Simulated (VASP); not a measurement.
# Fe4Cu3 in VASP: single point with LDA

Aim: the single point of Fe4Cu3 with LDA.

Everything below comes from runs of VASP 6.6.1. Logs are shortened: lines on timing, memory, paths and dates and some standing lists are left out, and cuts for length are marked.

## (1) Starting point

The cell holds a slab with vacuum, 7 atoms: a = 2.556 Å, b = 2.556 Å, c = 23.830 Å, α = 90.00°, β = 90.00°, γ = 90.00°.

The cell was built by a generator and needn't be a form met in nature.

## (2) Single point, LDA, collinear spin, typed start

The input, INCAR:

```
SYSTEM = Fe4Cu3
  PREC = Accurate
  ENCUT = 520
  EDIFF = 1E-6
  ISMEAR = -1
  SIGMA = 0.05
  LREAL = .FALSE.
  LASPH = .TRUE.
  NELM = 150
  ALGO = Normal
  ISIF = 2
  LWAVE = .FALSE.
  LCHARG = .FALSE.
  ISPIN = 2
  MAGMOM = 2.6 2.6 2.6 2.6 0 0 0
  LORBIT = 11
  LMAXMIX = 4
  GGA = CA
  NBANDS = 46
  KPAR = 4
```

The input, KPOINTS:

```
Automatic mesh
0
G
  23 23 1
  0 0 0
```

The input, POSCAR:

```
Fe4Cu3
1.0
    2.5561910000      0.0000000000      0.0000000000
    0.0000000000      2.5561910000      0.0000000000
    0.0000000000      0.0000000000     23.8301740000
Fe Cu
4 3
Direct
    0.0000000000      0.0000000000      0.2727630000
    0.5000000000      0.5000000000      0.3484050000
    0.5000000000      0.5000000000      0.6515950000
    0.0000000000      0.0000000000      0.7272370000
    0.0000000000      0.0000000000      0.4241510000
    0.5000000000      0.5000000000      0.5000000000
    0.0000000000      0.0000000000      0.5758490000
```

Potentials or basis: VASP PAW LDA potentials, release 64 (Fe, Cu).

Command:

```
$ cat potpaw_LDA.64/Fe/POTCAR potpaw_LDA.64/Cu/POTCAR > POTCAR
$ mpirun -np 4 vasp_std > vasp.out
```

OUTCAR:

```text
SYSTEM = Fe4Cu3
   PREC = Accurate
   ENCUT = 520
   EDIFF = 1E-6
   ISMEAR = -1
   LREAL = .FALSE.
   LASPH = .TRUE.
   NELM = 150
   ISIF = 2
   ISPIN = 2
   LORBIT = 11
   GGA = CA

 ion  position               nearest neighbor table
   1  0.000  0.000  0.273-   2 2.55   2 2.55   2 2.55   2 2.55
   2  0.500  0.500  0.348-   1 2.55   1 2.55   1 2.55   1 2.55   5 2.55   5 2.55   5 2.55   5 2.55

   3  0.500  0.500  0.652-   4 2.55   4 2.55   4 2.55   4 2.55   7 2.55   7 2.55   7 2.55   7 2.55

   4  0.000  0.000  0.727-   3 2.55   3 2.55   3 2.55   3 2.55
   5  0.000  0.000  0.424-   2 2.55   2 2.55   2 2.55   2 2.55   6 2.56   6 2.56   6 2.56   6 2.56

   6  0.500  0.500  0.500-   5 2.56   7 2.56   5 2.56   7 2.56   5 2.56   7 2.56   5 2.56   7 2.56

   7  0.000  0.000  0.576-   3 2.55   3 2.55   3 2.55   3 2.55   6 2.56   6 2.56   6 2.56   6 2.56

  LATTYP: Found a simple tetragonal cell.
 ALAT       =     2.5561910000
 C/A-ratio  =     9.3225326276

  Lattice vectors:

 A1 = (   2.5561910000,   0.0000000000,   0.0000000000)
 A2 = (   0.0000000000,   2.5561910000,   0.0000000000)
 A3 = (   0.0000000000,   0.0000000000,  23.8301740000)

Analysis of symmetry for initial positions (statically):
=====================================================================
 Subroutine PRICEL returns:
 Original cell was already a primitive cell.

 Routine SETGRP: Setting up the symmetry group for a
 simple tetragonal supercell.

 Subroutine GETGRP returns: Found 16 space group operations
 (whereof 16 operations were pure point group operations)
 out of a pool of 16 trial point group operations.

The static configuration has the point symmetry D_4h.

Analysis of symmetry for dynamics (positions and initial velocities):
=====================================================================
 Subroutine PRICEL returns:
 Original cell was already a primitive cell.

 Routine SETGRP: Setting up the symmetry group for a
 simple tetragonal supercell.

 Subroutine GETGRP returns: Found 16 space group operations
 (whereof 16 operations were pure point group operations)
 out of a pool of 16 trial point group operations.

The dynamic configuration has the point symmetry D_4h.

Analysis of structural, dynamic, and magnetic symmetry:
=====================================================================
 Subroutine PRICEL returns:
 Original cell was already a primitive cell.

 Routine SETGRP: Setting up the symmetry group for a
 simple tetragonal supercell.

 Subroutine GETGRP returns: Found 16 space group operations
 (whereof 16 operations were pure point group operations)
 out of a pool of 16 trial point group operations.

The overall configuration has the point symmetry D_4h.

 Subroutine INISYM returns: Found 16 space group operations
 (whereof 16 operations are pure point group operations),
 and found     1 'primitive' translations

----------------------------------------------------------------------------------------

                                     Primitive cell

  volume of cell :     155.7090

  direct lattice vectors                    reciprocal lattice vectors
     2.556191000  0.000000000  0.000000000     0.391207073  0.000000000  0.000000000
     0.000000000  2.556191000  0.000000000     0.000000000  0.391207073  0.000000000
     0.000000000  0.000000000 23.830174000     0.000000000  0.000000000  0.041963605

  length of vectors
     2.556191000  2.556191000 23.830174000     0.391207073  0.391207073  0.041963605

  position of ions in fractional coordinates (direct lattice)
     0.000000000  0.000000000  0.272763000
     0.500000000  0.500000000  0.348405000
     0.500000000  0.500000000  0.651595000
     0.000000000  0.000000000  0.727237000
     0.000000000  0.000000000  0.424151000
     0.500000000  0.500000000  0.500000000
     0.000000000  0.000000000  0.575849000

  ion indices of the primitive-cell ions
   primitive index   ion index
                 1           1
                 2           2
                 3           3
                 4           4
                 5           5
[... 54 lines left out ...]
  0.086957  0.086957  0.000000      4.000000
 [... further k-points ...]
   k-points           NKPTS =     78   k-points in BZ     NKDIM =     78   number of bands    NBANDS=     46
   number of dos      NEDOS =    301   number of ions     NIONS =      7
   total plane-waves  NPLWV =  72000
   dimension x,y,z NGX =    20 NGY =   20 NGZ =  180
   dimension x,y,z NGXF=    40 NGYF=   40 NGZF=  360
   ions per type =               4   3
   NGX,Y,Z   is equivalent  to a cutoff of  13.01, 13.01, 12.56 a.u.
   NGXF,Y,Z  is equivalent  to a cutoff of  26.01, 26.01, 25.11 a.u.
 SYSTEM =  Fe4Cu3
   PREC   = accura    normal or accurate (medium, high low for compatibility)
   ISTART =      0    job   : 0-new  1-cont  2-samecut
   ICHARG =      2    charge: 1-file 2-atom 10-const
   ISPIN  =      2    spin polarized calculation?
   LNONCOLLINEAR =      F non collinear calculations
   LSORBIT =      F    spin-orbit coupling
   LASPH  =      T    aspherical Exc in radial PAW
   ENCUT  =  520.0 eV  38.22 Ry    6.18 a.u.   4.75  4.75 44.31*2*pi/ulx,y,z
   NELM   =    150;   NELMIN=  2; NELMDL= -5     # of ELM steps
   EDIFF  = 0.1E-05   stopping-criterion for ELM
   LREAL  =      F    real-space projection
   EDIFFG = 0.1E-04   stopping-criterion for IOM
   NSW    =      0    number of steps for IOM
   IBRION =     -1    ionic relax: 0-MD 1-quasi-New 2-CG
   NFREE  =      0    steps in history (QN), initial steepest desc. (CG)
   ISIF   =      2    stress and relaxation
   ISYM   =      2    0-nonsym 1-usesym 2-fastsym
   POTIM  = 0.5000    time-step for ionic-motion
   TEBEG  =    0.0;   TEEND  =   0.0 temperature during run
   PSTRESS=    0.0 pullay stress
   NELECT =      65.0000    total number of electrons
   NUPDOWN=      -1.0000    fix difference up-down
   EMIN   =  10.00;   EMAX   =-10.00  energy-range for DOS
   EFERMI =   0.00;   METHOD = LEGACY
   ISMEAR =    -1;   SIGMA  =   0.05  broadening in eV -4-tet -1-fermi 0-gaus
   EFERMI_NEDOS =   21; number of points for ismear=-14 and -15
   IALGO  =     38    algorithm
   IMIX   =      4    mixing-type and parameters
     AMIX     =   0.40;   BMIX     =  1.00
     AMIX_MAG =   1.60;   BMIX_MAG =  1.00
  volume/ion in A,a.u.               =      22.24       150.11
  Fermi-wavevector in a.u.,A,eV,Ry     =   1.223511  2.312101 20.367651  1.496980
  Thomas-Fermi vector in A             =   2.358620
   LORBIT       =     11    0 simple, 1 ext, 2 COOP (PROOUT), +10 PAW based schemes
   GGA     = CA    functional components
   LHFCALC =     F    Hartree Fock is set to
   AEXX    =    0.0000 exact exchange contribution
   IVDW    =     0    specifies the selected vdW correction
   LEPSILON=     F    determine dielectric tensor
   LRPA    =     F    only Hartree local field effects (RPA)
 spin polarized calculation
  energy-cutoff  :      520.00
  volume of cell :      155.71
 maximum number of plane-waves:      4237
 NGX is ok and might be reduce to    20
   NGX =  9   NGY =  9   NGZ = 89

 number of electron      64.9999922 magnetization      10.7422740

 Free energy of the ion-electron system (eV)
  ---------------------------------------------------
  ext. energy  EPLUGINS =         0.00000000
  ---------------------------------------------------
  free energy    TOTEN  =       -47.34949098 eV

  energy without entropy =      -47.29611489  energy(sigma->0) =      -47.32280294

 E-fermi :   1.2127     XC(G=0):  -7.8740

 val. band max:        1.2104622671   @ k =   0.3478   0.1739   0.0000
 cond. band min:       1.2146490114   @ k =   0.2174   0.2174   0.0000
 fundamental gap:      0.0041867443
 Fermi energy:         1.2127027012

 spin component 1

 k-point     1 :       0.0000    0.0000    0.0000
  band No.  band energies     occupation
      1      -7.8186      1.00000
      2      -6.8835      1.00000
      3      -5.8333      1.00000
      4      -4.8505      1.00000
      5      -3.9779      1.00000
      6      -3.7403      1.00000
[... 1117 lines left out ...]
     43       3.4648      0.00000
     44       6.0972      0.00000

 [... further k-points ...]

 spin component 2

 k-point     1 :       0.0000    0.0000    0.0000
  band No.  band energies     occupation
      1      -7.7437      1.00000
      2      -6.6204      1.00000
      3      -5.4547      1.00000
      4      -4.5096      1.00000
      5      -3.8275      1.00000
      6      -3.1731      1.00000
[... 1117 lines left out ...]
     43       4.2357      0.00000
     44       6.2085      0.00000

 [... further k-points ...]

 [bands above 44 left out]

------------------------ aborting loop because EDIFF is reached ----------------------------------------

  FORCE on cell =-STRESS in cart. coord.  units (eV):
  Direction    XX          YY          ZZ          XY          YZ          ZX
  --------------------------------------------------------------------------------------
  -------------------------------------------------------------------------------------
  Total      -10.2004670    -10.2004670     -4.6748347      0.0000000      0.0000000      0.0000000
  in kB     -104.9583076   -104.9583076    -48.1019876      0.0000000      0.0000000      0.0000000
  external PRESSURE =     -86.0062009 kB  Pullay stress =       0.0000000 kB

 VOLUME and BASIS-vectors are now :
 -----------------------------------------------------------------------------
  energy-cutoff  :      520.00
  volume of cell :      155.71
      direct lattice vectors                 reciprocal lattice vectors
     2.556191000  0.000000000  0.000000000     0.391207073  0.000000000  0.000000000
     0.000000000  2.556191000  0.000000000     0.000000000  0.391207073  0.000000000
     0.000000000  0.000000000 23.830174000     0.000000000  0.000000000  0.041963605

 POSITION                                       TOTAL-FORCE (eV/Angst)
 -----------------------------------------------------------------------------------
      0.00000      0.00000      6.49999         0.000000      0.000000      0.469097
      1.27810      1.27810      8.30255         0.000000     -0.000000     -0.092612
      1.27810      1.27810     15.52762        -0.000000      0.000000      0.092612
      0.00000      0.00000     17.33018         0.000000      0.000000     -0.469097
      0.00000      0.00000     10.10759        -0.000000      0.000000      0.064063
      1.27810      1.27810     11.91509         0.000000      0.000000      0.000000
      0.00000      0.00000     13.72258         0.000000      0.000000     -0.064063
 -----------------------------------------------------------------------------------
    total drift:                               -0.000000      0.000000      0.000000

  FREE ENERGIE OF THE ION-ELECTRON SYSTEM (eV)
  ---------------------------------------------------
  free  energy   TOTEN  =       -47.3494909767 eV

  energy  without entropy=      -47.2961148947  energy(sigma->0) =      -47.32280294

 total charge

# of ion       s       p       d       tot
------------------------------------------
    1        0.457   0.346   6.195   6.997
    2        0.463   0.470   6.226   7.159
    3        0.463   0.470   6.226   7.159
    4        0.457   0.346   6.195   6.997
    5        0.476   0.416   9.153  10.045
    6        0.454   0.385   9.178  10.016
    7        0.476   0.416   9.153  10.045
--------------------------------------------------
tot          3.245   2.847  52.326  58.419

 magnetization (x)

# of ion       s       p       d       tot
------------------------------------------
    1        0.003   0.006   2.715   2.724
    2       -0.007  -0.011   2.491   2.473
    3       -0.007  -0.011   2.491   2.473
    4        0.003   0.006   2.715   2.724
    5       -0.013  -0.014   0.088   0.062
    6       -0.004  -0.002  -0.003  -0.009
    7       -0.013  -0.014   0.088   0.062
--------------------------------------------------
tot         -0.038  -0.040  10.585  10.507
```

Wall time 7.3 min (4 MPI ranks of Intel Xeon Platinum 8559C (Emerald Rapids), shared host); peak memory 0.77 GiB.

Results:

* Free energy: -47.3495 eV
* Largest force: 0.469 eV/Å
* Band gap on the k mesh: none (metal or under the smearing width)
* Net moment: 10.74 μB per cell
* Site moments: Fe +2.72, +2.47; Cu +0.06, -0.01 μB
* Valence electrons inside the program's atomic spheres: Fe 7.00, 7.16; Cu 10.04, 10.02

Forces in eV/Å, atoms in the order of the input:
```
Fe   0.000  0.000  0.469
Fe   0.000  0.000 -0.093
Fe   0.000  0.000  0.093
Fe   0.000  0.000 -0.469
Cu   0.000  0.000  0.064
Cu   0.000  0.000  0.000
Cu   0.000  0.000 -0.064
```
